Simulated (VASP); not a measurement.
Computed with PBE GGA, VASP's PBE PAW potentials (set 64) (plane waves; VASP 6.6.1).

VASP input:

File POSCAR:
```
Mn3As
1
    0.0000000000     3.0355780000     3.0355780000
    3.0355780000     0.0000000000     3.0355780000
    3.0355780000     3.0355780000     0.0000000000
As Mn
1 3
Direct
  0.0118960000   0.0044260000  -0.0060450000
  0.5043550000   0.4914550000   0.5044100000
  0.2565100000   0.2466400000   0.2505410000
  0.7272390000   0.7574800000   0.7510940000
```

**KPOINTS**
```
Automatic mesh
0
Gamma
5 5 5
0 0 0
```

### INCAR
```
ALGO = Normal
EDIFF = 1E-6
ENCUT = 300
GGA = PE
ISIF = 2
ISMEAR = 0
ISPIN = 2
LASPH = T
LCHARG = F
LMAXMIX = 4
LORBIT = 11
LREAL = F
LWAVE = F
MAGMOM = 0.0 3*4.0
NELM = 100
PREC = Accurate
SIGMA = 0.2
SYSTEM = Mn3As
```

POTCAR, in this order: As Mn_pv (PBE.64 set). Program: vasp_std.

Task: What will the output report for the number of irreducible k-points (NKPTS), largest plane-wave count, number of space-group operations, FFT grid (NGX, NGY, NGZ)?

Result: 
```json
{
 "number of irreducible k-points (NKPTS)": "63",
 "largest_plane_wave_count": "678",
 "number_of_space_group_operations": "1",
 "FFT grid (NGX, NGY, NGZ)": "24 × 24 × 24"
}
```

The structure was generated: Mn3As was put into an ordered model structure, which need not be its known phase. The cell was not relaxed at this level, atoms are displaced from their ideal sites. The k-mesh is coarse (spacing up to 0.36 per Å, 2π included), so the numbers may not be converged in it.
